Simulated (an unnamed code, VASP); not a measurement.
# NiCl: VASP beside the unnamed code

Contents of POSCAR:

```
NiCl
1.0
    3.3990390000      0.0000000000      0.0000000000
    0.0000000000      3.3990390000      0.0000000000
    0.0000000000      0.0000000000      3.3990390000
Ni Cl
1 1
Direct
    0.0000000000      0.0000000000      0.0000000000
    0.5000000000      0.5000000000      0.5000000000
```

Contents of INCAR.step1:

```
SYSTEM = NiCl
ALGO = Normal ; EDIFF = 1E-5
ENCUT = 520 ; GGA = PE
ISIF = 2 ; ISMEAR = -1
LASPH = .TRUE. ; LCHARG = .FALSE.
LREAL = .FALSE. ; LWAVE = .TRUE.
NBANDS = 16 ; NELM = 60
PREC = Accurate ; SIGMA = 0.1
```

The input INCAR.step2:

```
SYSTEM = NiCl
ALGO = Normal ; EDIFF = 1E-7
ENCUT = 520 ; GGA = PE
HFSCREEN = 0.2079 ; ISIF = 2
ISMEAR = -1 ; ISTART = 1
LASPH = .TRUE. ; LCHARG = .FALSE.
LHFCALC = .TRUE. ; LREAL = .FALSE.
LWAVE = .FALSE. ; NBANDS = 16
NELM = 60 ; PREC = Accurate
PRECFOCK = Normal ; SIGMA = 0.1
```

The input KPOINTS:

```
k-points
0
G
  3 3 3
  0 0 0
```

Input for the unnamed code:

```yaml
crystal:
  lattice:
    - [3.399039, 0.0, 0.0]
    - [0.0, 3.399039, 0.0]
    - [0.0, 0.0, 3.399039]
  atoms:
    - { symbol: Ni, position: [0.0, 0.0, 0.0] }
    - { symbol: Cl, position: [0.5, 0.5, 0.5] }
  symmetry: { tolerance: 0.0003 }
kpoints:
  mp_grid: { grid: [3, 3, 3], shift: [0, 0, 0] }
magnetization:
  spin_polarized: false
scf:
  occupations: { method: fermi_dirac }
hamiltonian:
  pseudopotentials: { kind: paw }
  xc: hse06
basis:
  ecutwfc: 420
  fft_grid_basis: typed
output:
  forces: true
  stress: true
  eigenvalues: true
  bader: true
  populations: true
  elf: true
  write_potential: true
  volumetric_format: npy
  dos:
    e_range: [-12, 8]
    de: 0.05
    projected: { site_lists: { Cl: [Cl], Ni: [Ni] } }
  write_density: true
```

The cell was built by a generator and needn't be a form met in nature.

Alike in both runs: task single point; functional HSE06; k mesh 3 × 3 × 3; no spin polarisation.

|  | VASP | unnamed code |
| --- | --- | --- |
| version | VASP 6.6.1 | unnamed code |
| potentials or method | VASP PAW PBE potentials, release 64 (Ni, Cl) | PAW plane waves |
| plane-wave cutoff (eV) | 520 | 420 |
| occupations | fermi-dirac, width 0.1 eV | fermi-dirac |
| valence electrons in the cell | 17 | 25 |

|  | VASP | unnamed code | unnamed code less VASP |
| --- | --- | --- | --- |
| pressure (GPa) | -7.9 | -9.3 | -1.46 |

The two sets of potentials don't hold the same shells in valence. The unnamed code warned: «stress_exchange_threshold_loose».

Caveats: the k mesh is coarse (spacing up to 0.62 Å⁻¹), so the values aren't converged, least of all with exact exchange; the PAW data sets were made with another functional, which shifts forces and pressure a little (VASP); an odd number of electrons without spin polarisation forces a metal; a magnetic or distorted state may lie lower; the run has no spin polarisation. Spin polarisation is off, so any magnetic state and its effect on volume and gap are missing.

Run times:

- unnamed code: 13 s of wall time on 2 threads of an Intel Xeon Platinum 8259CL (Skylake/Cascade Lake), started by `dft run input.yaml --threads 2 --pin off --max-ram 5120MiB --backend cpu --events-out ev --progress --plain --runs-dir out`.

Each time is that of a single run on a host shared with other jobs, which can slow it. A run may also have computed things that aren't shown. The unnamed code was a development build. These times show the scale of the cost.
